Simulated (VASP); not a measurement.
Calculation: MS2 meta-GGA, VASP's PBE PAW potentials (set 64) (plane waves; VASP).

VASP ran on this input.

POSCAR:
```
MgSe
3.7753160
  0.0000000000   0.7071067420   0.7071067420
  0.7071067420   0.0000000000   0.7071067420
  0.7071067420   0.7071067420   0.0000000000
Mg Se
1 1
Cartesian
  0.0000000000   0.0000000000   0.0000000000
  0.7071067420   0.7071067420   0.7071067420
```

### INCAR
```
# general
SYSTEM  = MgSe
PREC    = Accurate
ENCUT   = 520   # plane-wave cut-off (eV)
LREAL   = .False.   # projection in real space or not
LASPH   = .True.

# electronic loop
EDIFF   = 1E-7   # SCF stop (eV)
NELM    = 100
ALGO    = Normal
LMAXMIX = 4   # l cut-off of mixed one-centre charges
LMIXTAU = .True.

# smearing
ISMEAR  = 0
SIGMA   = 0.05   # width (eV)

# functional
METAGGA = MS2

# ions
ISIF    = 2

# output
LWAVE   = .False.
LCHARG  = .False.
```

File KPOINTS:
```
Automatic mesh
0
Gamma
8 8 8
0 0 0
```

POTCAR, in this order: Mg Se (PBE.64 set). Program: vasp_std.

Output of the run:

### OUTCAR
```
 ion  position               nearest neighbor table
   1  0.000  0.000  0.000-   2 2.67   2 2.67   2 2.67   2 2.67   2 2.67   2 2.67
   2  0.500  0.500  0.500-   1 2.67   1 2.67   1 2.67   1 2.67   1 2.67   1 2.67
  LATTYP: Found a face centered cubic cell.
 ALAT       =     5.3391027936
 Subroutine PRICEL returns:
 Original cell was already a primitive cell.
 Subroutine GETGRP returns: Found 48 space group operations
The static configuration has the point symmetry O_h .
The dynamic configuration has the point symmetry O_h .
 Subroutine INISYM returns: Found 48 space group operations
 Subroutine IBZKPT returns following result:
 Found     29 irreducible k-points:

 Following reciprocal coordinates:
            Coordinates               Weight
  0.000000  0.000000  0.000000      1.000000
  0.125000  0.000000  0.000000      8.000000
  0.250000  0.000000  0.000000      8.000000
  0.375000  0.000000  0.000000      8.000000
  0.500000  0.000000  0.000000      4.000000
  0.125000  0.125000  0.000000      6.000000
  0.250000  0.125000  0.000000     24.000000
  0.375000  0.125000  0.000000     24.000000
  0.500000  0.125000  0.000000     24.000000
 -0.375000  0.125000  0.000000     24.000000
 -0.250000  0.125000  0.000000     24.000000
 -0.125000  0.125000  0.000000     12.000000
  0.250000  0.250000  0.000000      6.000000
  0.375000  0.250000  0.000000     24.000000
  0.500000  0.250000  0.000000     24.000000
 -0.375000  0.250000  0.000000     24.000000
 -0.250000  0.250000  0.000000     12.000000
  0.375000  0.375000  0.000000      6.000000
  0.500000  0.375000  0.000000     24.000000
 -0.375000  0.375000  0.000000     12.000000
  0.500000  0.500000  0.000000      3.000000
  0.375000  0.250000  0.125000     24.000000
  0.500000  0.250000  0.125000     48.000000
 -0.375000  0.250000  0.125000     24.000000
  0.500000  0.375000  0.125000     24.000000
 -0.375000  0.375000  0.125000     48.000000
 -0.250000  0.375000  0.125000     24.000000
 -0.375000  0.500000  0.125000     12.000000
 -0.250000  0.500000  0.250000      6.000000
   k-points           NKPTS =     29   k-points in BZ     NKDIM =     29   number of bands    NBANDS=      8
   number of dos      NEDOS =    301   number of ions     NIONS =      2
   total plane-waves  NPLWV =  21952
   dimension x,y,z NGX =    28 NGY =   28 NGZ =   28
   dimension x,y,z NGXF=    56 NGYF=   56 NGZF=   56
   ions per type =               1   1
   PREC   = accura    normal or accurate (medium, high low for compatibility)
   ISTART =      0    job   : 0-new  1-cont  2-samecut
   ICHARG =      2    charge: 1-file 2-atom 10-const
   ISPIN  =      1    spin polarized calculation?
   LNONCOLLINEAR =      F non collinear calculations
   LSORBIT =      F    spin-orbit coupling
   INIWAV =      1    electr: 0-lowe 1-rand  2-diag
   ENCUT  =  520.0 eV  38.22 Ry    6.18 a.u.   7.02  7.02  7.02*2*pi/ulx,y,z
   NELM   =    100;   NELMIN=  2; NELMDL= -5     # of ELM steps
   EDIFF  = 0.1E-06   stopping-criterion for ELM
   LREAL  =      F    real-space projection
   NLSPLINE    = F    spline interpolate recip. space projectors
   LMAXMIX     =    4 max onsite mixed and CHGCAR
   VOSKOWN=      0    Vosko Wilk Nusair interpolation
   EDIFFG = 0.1E-05   stopping-criterion for IOM
   NSW    =      0    number of steps for IOM
   NBLOCK =      1;   KBLOCK =      1    inner block; outer block
   IBRION =     -1    ionic relax: 0-MD 1-quasi-New 2-CG
   NFREE  =      0    steps in history (QN), initial steepest desc. (CG)
   ISIF   =      2    stress and relaxation
   ISYM   =      2    0-nonsym 1-usesym 2-fastsym
   TEIN   =    0.0    initial temperature
   TEBEG  =    0.0;   TEEND  =   0.0 temperature during run
   SMASS  =  -3.00    Nose mass-parameter (am)
...
```

### OSZICAR
```
       N       E                     dE             d eps       ncg     rms          rms(c)
DAV:   1     0.145424434588E+02    0.14542E+02   -0.35399E+03   472   0.780E+02
DAV:   2    -0.171756999967E+02   -0.31718E+02   -0.30083E+02   632   0.109E+02
DAV:   3    -0.180842841909E+02   -0.90858E+00   -0.90858E+00   536   0.256E+01
DAV:   4    -0.180867907593E+02   -0.25066E-02   -0.25066E-02   760   0.147E+00
DAV:   5    -0.180867919073E+02   -0.11480E-05   -0.11479E-05   520   0.256E-02    0.480E+00
DAV:   6    -0.118337249805E+02    0.62531E+01   -0.15887E+00   464   0.158E+01    0.183E+00
DAV:   7    -0.117474978361E+02    0.86227E-01   -0.95538E-01   552   0.905E+00    0.164E+00
DAV:   8    -0.120551557292E+02   -0.30766E+00   -0.26329E-01   464   0.800E+00    0.106E+00
DAV:   9    -0.119706703306E+02    0.84485E-01   -0.28069E-01   464   0.664E+00    0.371E-01
DAV:  10    -0.120920901873E+02   -0.12142E+00   -0.94873E-02   464   0.493E+00    0.198E-01
DAV:  11    -0.121145919310E+02   -0.22502E-01   -0.31556E-02   480   0.291E+00    0.510E-01
DAV:  12    -0.121204183042E+02   -0.58264E-02   -0.56671E-03   488   0.931E-01    0.159E-01
DAV:  13    -0.121222459638E+02   -0.18277E-02   -0.43075E-04   560   0.240E-01    0.372E-02
DAV:  14    -0.121239658407E+02   -0.17199E-02   -0.17912E-03   496   0.461E-01    0.744E-03
DAV:  15    -0.121239697033E+02   -0.38626E-05   -0.24451E-05   632   0.421E-02    0.800E-03
DAV:  16    -0.121239614577E+02    0.82456E-05   -0.55390E-06   496   0.376E-02    0.183E-02
DAV:  17    -0.121239654783E+02   -0.40206E-05   -0.15556E-05   480   0.491E-02    0.150E-02
DAV:  18    -0.121239687543E+02   -0.32759E-05   -0.50352E-06   480   0.273E-02    0.148E-02
DAV:  19    -0.121239697753E+02   -0.10211E-05   -0.75517E-07   496   0.147E-02    0.129E-02
DAV:  20    -0.121239681594E+02    0.16159E-05   -0.75349E-07   520   0.804E-03    0.573E-03
DAV:  21    -0.121239684640E+02   -0.30466E-06   -0.21296E-07   496   0.525E-03    0.401E-03
DAV:  22    -0.121239682451E+02    0.21889E-06   -0.31959E-08   256   0.237E-03    0.282E-03
DAV:  23    -0.121239678917E+02    0.35348E-06   -0.64141E-08   256   0.170E-03    0.112E-03
DAV:  24    -0.121239678273E+02    0.64405E-07   -0.32448E-08   248   0.131E-03
   1 F= -.12123968E+02 E0= -.12123968E+02  d E =-.515008E-14
```

### OUTCAR
```
------------------------ aborting loop because EDIFF is reached ----------------------------------------
  FORCE on cell =-STRESS in cart. coord.  units (eV):
  Direction    XX          YY          ZZ          XY          YZ          ZX
  --------------------------------------------------------------------------------------
  Total        1.1340226      1.1340226      1.1340226      0.0000000     -0.0000000     -0.0000000
  in kB       47.7515459     47.7515459     47.7515459      0.0000000     -0.0000000     -0.0000000
  external PRESSURE =      47.7515459 kB  Pullay stress =       0.0000000 kB
  volume of cell :       38.05
      direct lattice vectors                 reciprocal lattice vectors
     0.000000000  2.669551397  2.669551397    -0.187297387  0.187297387  0.187297387
     2.669551397  0.000000000  2.669551397     0.187297387 -0.187297387  0.187297387
     2.669551397  2.669551397  0.000000000     0.187297387  0.187297387 -0.187297387
 POSITION                                       TOTAL-FORCE (eV/Angst)
 -----------------------------------------------------------------------------------
      0.00000      0.00000      0.00000        -0.000000     -0.000000      0.000000
      2.66955      2.66955      2.66955         0.000000      0.000000     -0.000000
 -----------------------------------------------------------------------------------
    total drift:                                0.000000      0.000000      0.000000
  FREE ENERGIE OF THE ION-ELECTRON SYSTEM (eV)
  ---------------------------------------------------
  free  energy   TOTEN  =       -12.1239678273 eV

  energy  without entropy=      -12.1239678273  energy(sigma->0) =      -12.12396783
```
(Selected blocks of OUTCAR.)

The compound is MgSe in the rock salt structure. This cell is one point of a volume scan, at 0.94 of the reference volume.
